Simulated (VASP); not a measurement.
VASP runs on Sc (hcp) share one base input (PBE GGA, plane waves, VASP's PBE PAW potentials (set 64)) and change the settings named in each case.

INCAR:
```
ALGO=Normal
EDIFF=1E-6
ENCUT=400
GGA=PE
ISIF=2
ISMEAR=1
LASPH=.TRUE.
LCHARG=.FALSE.
LMAXMIX=4
LREAL=.FALSE.
LWAVE=.FALSE.
NELM=100
PREC=Accurate
SIGMA=0.1
SYSTEM=Sc
```

### POSCAR
```
Sc
1
    1.6237020000    -2.8534790000     0.0000000000
    1.6237020000     2.8534790000     0.0000000000
    0.0000000000     0.0000000000     5.1744230000
Sc
2
Direct
  0.3333330000   0.6666670000   0.2500000000
  0.6780090000   0.3446750000   0.7500000000
```

KPOINTS:
```
Automatic mesh
0
Gamma
12 12 7
0 0 0
```

POTCAR, in this order: Sc_sv (PBE.64 set). Program: vasp_std.

```
change                               E(σ→0) (eV/atom)  largest force (eV/Å)  −TS (eV)  irreducible k-points
-----------------------------------  ----------------  --------------------  --------  --------------------
base run                                      -6.2432                 0.058    0.0001                   296
KPOINTS 4×4×2 Monkhorst-Pack mesh             -6.2367                 0.042   -0.0004                     8
KPOINTS 7×7×4 Monkhorst-Pack mesh             -6.2385                 0.039   -0.0017                    50
KPOINTS 9×9×5 Monkhorst-Pack mesh             -6.2417                 0.050   -0.0020                   123
KPOINTS 12×12×7 Monkhorst-Pack mesh           -6.2420                 0.055   -0.0015                   288
```

Left out are runs that ran out of time, are held back, or changed the cell or the kind of run, fixed moments of cells without a moment, rows past the twelfth, gaps on odd meshes, pressures of charged cells and columns that move by less than the noise.

The compound is Sc in the hcp structure. The cell was not relaxed at this level, it is distorted from the ideal structure.
